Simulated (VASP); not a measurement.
Input:

```xyz
4
Lattice="4.4133 2.4733 2.4733 2.4733 4.4133 2.4733 2.4733 2.4733 4.4133" Properties=species:S:1:pos:R:3 pbc="T T T"
Fe     0.0000     0.0000     0.0000
Fe     4.6800     4.6800     4.6800
O      2.3400     2.3400     2.3400
O      7.0200     7.0200     7.0200
```
Starting moments (μB, in the order of the record's atoms Fe Fe O O): 3.2 -3.2 0.0 0.0.

All values below come from LDA (Ceperley-Alder, Perdew-Zunger), VASP's LDA PAW potentials (set 64) (plane waves; VASP). Run with 520 eV cut-off, 14×14×14 Γ-centred mesh, tetrahedra with Blöchl corrections, potentials Fe O.

The cores are frozen, which limits the accuracy of field gradients.

Task: Give the principal components of the electric field gradient (V/Å²) and the asymmetry η at each nucleus.

Result: 
| atom | Vxx | Vyy | Vzz | η |
|---|---|---|---|---|
| Fe1 | 4.7 | 4.7 | -9.4 | 0.00 |
| Fe2 | 4.7 | 4.7 | -9.4 | 0.00 |
| O3 | -17.4 | -17.4 | 34.7 | 0.00 |
| O4 | -17.4 | -17.4 | 34.7 | 0.00 |

The compound is FeO in the rock salt, AFM-II order structure. It was relaxed first, which changed the volume by -13 %.
